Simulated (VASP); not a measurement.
# SiH₃Cl: screened Coulomb integrals of an active space by constrained RPA

SiH₃Cl, molecule in box, 5 atoms in the cell.

| Functional | Screened Coulomb integral, mean over all pairs of target states (eV) | Bare Coulomb integral, mean over all pairs (eV) | Time (s) |
|---|---|---|---|
| LDA | 6.22 | 7.95 | 382 |
| PBE | 6.02 | 7.69 | 441 |
| r2SCAN | 6.53 | 8.19 | 1252 |
| PBE0 | 6.15 | 7.45 | 411 |
| HSE06 | 6.05 | 7.49 | 470 |

Limits: states of equal energy are mixed arbitrarily, so only means over all pairs are fixed, not single integrals; state 3 reaches far out, so the box's size bears on the integrals with it; the molecule sits in a small periodic box, and no larger one was tried.

## Input of the first row

INCAR.step1:
```
SYSTEM = SiH3Cl
  ENCUT = 420
  PREC = Accurate
  ISMEAR = -1
  SIGMA = 0.02
  LASPH = .TRUE.
  EDIFF = 1E-7
  GGA = CA
  ALGO = Normal
  NELM = 150
  LWAVE = .TRUE.
  LCHARG = .FALSE.
```

INCAR.step2, as INCAR.step1 but for:
```
- ALGO = Normal
- NELM = 150
+ ALGO = Exact
+ NELM = 1
+ NBANDS = 127
+ LOPTICS = .TRUE.
```

INCAR.step3:
```
SYSTEM = SiH3Cl
  ENCUT = 420
  PREC = Accurate
  ISMEAR = -1
  SIGMA = 0.02
  LASPH = .TRUE.
  GGA = CA
  ALGO = CRPA
  NBANDS = 128
  ENCUTGW = 90
  PRECFOCK = Fast
  LOCALIZED_BASIS = BLOCH
  LWAVE = .FALSE.
  LCHARG = .FALSE.
  NCRPA_BANDS = 6 7 8
  NTARGET_STATES = 6 7 8
```

KPOINTS:
```
k-points
0
Gamma
  1 1 1
```

POSCAR:
```
SiH3Cl
1.0
    7.7900000000      0.0000000000      0.0000000000
    0.0000000000      7.0800000000      0.0000000000
    0.0000000000      0.0000000000      7.3900000000
Si Cl H
1 1 3
Direct
    0.4286649500      0.4383827600      0.5117726700
    0.6790243900      0.3632274100      0.5605954000
    0.3209756100      0.3667867300      0.6619756400
    0.3744030800      0.3530296600      0.3380243600
    0.4185494100      0.6469703400      0.5017862000
```

Commands (each step's output is kept before the next begins):
```
cat potpaw_LDA.64/Si_GW/POTCAR potpaw_LDA.64/Cl_GW/POTCAR potpaw_LDA.64/H_GW/POTCAR > POTCAR
cp INCAR.step1 INCAR
mpirun -np 4 vasp_std > vasp.out
cp INCAR.step2 INCAR
mpirun -np 4 vasp_std > vasp.out
cp INCAR.step3 INCAR
mpirun -np 4 vasp_std > vasp.out
```

Changes of the last row against the first:
```
(all steps)
- GGA = CA
+ GGA = PE
+ LHFCALC = True
+ HFSCREEN = 0.2
- cat potpaw_LDA.64/Si_GW/POTCAR potpaw_LDA.64/Cl_GW/POTCAR potpaw_LDA.64/H_GW/POTCAR > POTCAR
+ cat potpaw_PBE.64/Si_GW/POTCAR potpaw_PBE.64/Cl_GW/POTCAR potpaw_PBE.64/H_GW/POTCAR > POTCAR
```

VASP 6.6.1 took 382 s on 4 cores (Intel Xeon Platinum 8488C (Sapphire Rapids)), a shared host.
